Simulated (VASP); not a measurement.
Computed with PBE GGA, VASP's PBE PAW potentials (set 64) (plane waves; VASP).

VASP ran on this input.

INCAR:
```
ALGO=Normal
EDIFF=1E-6
EDIFFG=-0.02
ENCUT=480
GGA=PE
IBRION=2
ISIF=3
ISMEAR=1
LASPH=.True.
LCHARG=.False.
LMAXMIX=6
LREAL=.False.
LWAVE=.False.
NELM=100
NSW=60
PREC=Accurate
SIGMA=0.1
SYSTEM=Cu3Au
```

**KPOINTS**
```
kpoints
0
G
  7 7 7
0 0 0
```

### POSCAR
```
Cu3Au
1
    3.7861629605    -0.0000000000     0.0000000000
    0.0000000000     3.7861629605    -0.0000000000
    0.0000000000    -0.0000000000     3.7861629605
Cu Au
3 1
Direct
  0.0000000000   0.5000000000   0.5000000000
  0.5000000000   0.0000000000   0.5000000000
  0.5000000000   0.5000000000   0.0000000000
  0.0000000000   0.0000000000   0.0000000000
```

POTCAR, in this order: Cu Au (PBE.64 set). Program: vasp_std.

Output of the run:

OSZICAR:
```
       N       E                     dE             d eps       ncg     rms          rms(c)
DAV:   1     0.356646346220E+03    0.35665E+03   -0.19472E+04  1048   0.256E+03
DAV:   2     0.188292643970E+02   -0.33782E+03   -0.32779E+03  1042   0.438E+02
DAV:   3    -0.159780957891E+02   -0.34807E+02   -0.33309E+02  1322   0.177E+02
DAV:   4    -0.171900600470E+02   -0.12120E+01   -0.12034E+01  1432   0.355E+01
DAV:   5    -0.172074362896E+02   -0.17376E-01   -0.17369E-01  1522   0.365E+00    0.151E+01
DAV:   6    -0.157910609583E+02    0.14164E+01   -0.27392E+01  1182   0.118E+02    0.752E+00
DAV:   7    -0.146095591527E+02    0.11815E+01   -0.71834E+00  1284   0.879E+01    0.470E+00
DAV:   8    -0.146105756065E+02   -0.10165E-02   -0.50041E-01  1450   0.806E+00    0.320E+00
DAV:   9    -0.146176843590E+02   -0.71088E-02   -0.34459E-01  1604   0.141E+01    0.207E+00
DAV:  10    -0.145823328379E+02    0.35352E-01   -0.17538E-01  1672   0.114E+01    0.201E-01
DAV:  11    -0.145832731394E+02   -0.94030E-03   -0.15526E-02  1564   0.165E+00    0.209E-01
DAV:  12    -0.145831420901E+02    0.13105E-03   -0.34696E-04  1540   0.222E-01    0.844E-02
DAV:  13    -0.145831031140E+02    0.38976E-04   -0.17535E-04  1456   0.133E-01    0.177E-02
DAV:  14    -0.145831023930E+02    0.72096E-06   -0.11892E-05  1106   0.372E-02    0.114E-02
DAV:  15    -0.145831022469E+02    0.14608E-06   -0.36612E-07   580   0.107E-02
   1 F= -.14583102E+02 E0= -.14582263E+02  d E =-.145831E+02
       N       E                     dE             d eps       ncg     rms          rms(c)
DAV:   1    -0.146209474079E+02   -0.37845E-01   -0.59802E-01  1186   0.142E+01    0.156E+00
DAV:   2    -0.145984332710E+02    0.22514E-01   -0.33661E-01  1124   0.136E+01    0.751E-01
DAV:   3    -0.145844583707E+02    0.13975E-01   -0.81999E-02  1172   0.830E+00    0.321E-01
DAV:   4    -0.145839162034E+02    0.54217E-03   -0.35858E-03  1574   0.920E-01    0.240E-01
DAV:   5    -0.145835888687E+02    0.32733E-03   -0.16855E-03  1642   0.952E-01    0.932E-02
DAV:   6    -0.145834966824E+02    0.92186E-04   -0.29425E-04  1582   0.318E-01    0.415E-02
DAV:   7    -0.145834870566E+02    0.96258E-05   -0.95848E-05  1602   0.139E-01    0.700E-03
DAV:   8    -0.145834862810E+02    0.77558E-06   -0.92409E-06  1054   0.344E-02
   2 F= -.14583486E+02 E0= -.14582647E+02  d E =-.384034E-03
       N       E                     dE             d eps       ncg     rms          rms(c)
DAV:   1    -0.145865851521E+02   -0.30981E-02   -0.48346E-02  1188   0.408E+00    0.434E-01
DAV:   2    -0.145846837181E+02    0.19014E-02   -0.25634E-02  1118   0.378E+00    0.200E-01
DAV:   3    -0.145836882511E+02    0.99547E-03   -0.60864E-03  1172   0.221E+00    0.949E-02
DAV:   4    -0.145836314065E+02    0.56845E-04   -0.25260E-04  1582   0.275E-01    0.670E-02
DAV:   5    -0.145836029130E+02    0.28493E-04   -0.13194E-04  1640   0.268E-01    0.276E-02
DAV:   6    -0.145835956302E+02    0.72828E-05   -0.25003E-05  1576   0.938E-02    0.106E-02
DAV:   7    -0.145835954116E+02    0.21863E-06   -0.69936E-06  1392   0.379E-02
   3 F= -.14583595E+02 E0= -.14582755E+02  d E =-.493165E-03
```

OUTCAR:
```
------------------------ aborting loop because EDIFF is reached ----------------------------------------
  FORCE on cell =-STRESS in cart. coord.  units (eV):
  Direction    XX          YY          ZZ          XY          YZ          ZX
  --------------------------------------------------------------------------------------
  Total        0.0246064      0.0246064      0.0246064      0.0000000      0.0000000      0.0000000
  in kB        0.7298461      0.7298461      0.7298461      0.0000000      0.0000000      0.0000000
  external PRESSURE =       0.7298461 kB  Pullay stress =       0.0000000 kB
  volume of cell :       54.02
      direct lattice vectors                 reciprocal lattice vectors
     3.780150331  0.000000000  0.000000000     0.264539744  0.000000000 -0.000000000
    -0.000000000  3.780150331 -0.000000000    -0.000000000  0.264539744  0.000000000
     0.000000000 -0.000000000  3.780150331    -0.000000000  0.000000000  0.264539744
  FREE ENERGIE OF THE ION-ELECTRON SYSTEM (eV)
  ---------------------------------------------------
  free  energy   TOTEN  =       -14.5835954116 eV

  energy  without entropy=      -14.5810743873  energy(sigma->0) =      -14.58275507

 reached required accuracy - stopping structural energy minimisation
```
(Selected blocks of OUTCAR.)

**CONTCAR**
```
Cu3Au
   1.00000000000000
     3.7801503311794873    0.0000000000000000    0.0000000000000000
    -0.0000000000000000    3.7801503311794873   -0.0000000000000000
     0.0000000000000000   -0.0000000000000000    3.7801503311794873
  Cu              Au
     3     1
Direct
     0.0000000000000000    0.5000000000000000    0.5000000000000000
     0.5000000000000000    0.0000000000000000    0.5000000000000000
     0.5000000000000000    0.5000000000000000    0.0000000000000000
     0.0000000000000000    0.0000000000000000    0.0000000000000000
```

The compound is Cu3Au in the L1_2 structure. This run relaxes it. Symmetry was kept, so distortions that lower it aren't found. The start is the result of an earlier pass.
